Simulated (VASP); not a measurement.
A convergence study with VASP on Ir (fcc): one setting is varied, all else stays as given below, so the limit is that of these other settings.

```
Ir
1.0
    0.00000     1.92000     1.92000
    1.92000     0.00000     1.92000
    1.92000     1.92000     0.00000
Ir
1
Direct
  0.00000   0.00000   0.00000
```

Computed with PBE GGA, VASP's PBE PAW potentials (set 64) (plane waves; VASP). The tightest run used: 550 eV cut-off, 26×26×26 Γ-centred mesh, first-order Methfessel-Paxton smearing of 0.10 eV, potentials Ir.

Task: The settings run are 1×1×1 mesh; 2×2×2 mesh; 3×3×3 mesh; 4×4×4 mesh; 5×5×5 mesh; 6×6×6 mesh; 7×7×7 mesh; 8×8×8 mesh; 10×10×10 mesh; 11×11×11 mesh; 12×12×12 mesh; 13×13×13 mesh; 15×15×15 mesh; 16×16×16 mesh; 17×17×17 mesh; 19×19×19 mesh; 20×20×20 mesh; 21×21×21 mesh; 22×22×22 mesh; 23×23×23 mesh; 25×25×25 mesh; 26×26×26 mesh. From which on does the stress (every component) stay within 0.5 GPa of the tightest run?

Result: From 12×12×12 mesh on: it is off by 0.41 there and by no more than 0.5 in any finer run, while 11×11×11 mesh misses the limit narrowly, being off by just over 0.50 (0.50 when rounded).
```
setting        E (eV/atom)  pressure (GPa)  irreducible k-points  difference judged (GPa)
-------------  -----------  --------------  --------------------  -----------------------
1×1×1 mesh        -17.7777          -47.92                     1                    57.34
2×2×2 mesh         -3.9598           87.74                     3                    78.32
3×3×3 mesh         -7.5198           34.97                     4                    25.55
4×4×4 mesh         -9.3327           -0.46                     8                     9.88
5×5×5 mesh         -8.5891           13.70                    10                     4.27
6×6×6 mesh         -8.7732           10.23                    16                     0.81
7×7×7 mesh         -8.9168            8.29                    20                     1.13
8×8×8 mesh         -8.7641           10.83                    29                     1.41
10×10×10 mesh      -8.8437            9.46                    47                     0.04
11×11×11 mesh      -8.8105            9.93                    56                     0.50
12×12×12 mesh      -8.8581            9.01                    72                     0.41
13×13×13 mesh      -8.8313            9.70                    84                     0.27
15×15×15 mesh      -8.8448            9.32                   120                     0.11
16×16×16 mesh      -8.8299            9.72                   145                     0.29
17×17×17 mesh      -8.8403            9.38                   165                     0.05
19×19×19 mesh      -8.8319            9.61                   220                     0.19
20×20×20 mesh      -8.8445            9.32                   256                     0.10
21×21×21 mesh      -8.8393            9.46                   286                     0.04
22×22×22 mesh      -8.8352            9.47                   328                     0.05
23×23×23 mesh      -8.8426            9.39                   364                     0.03
25×25×25 mesh      -8.8377            9.42                   455                     0.00
26×26×26 mesh      -8.8412            9.42                   511                     0.00
```

Left out are rungs that failed or repeat a setting and relaxations that didn't move; long series are thinned to 24 rows.

The compound is Ir in the fcc structure. The cell was not relaxed at this level.
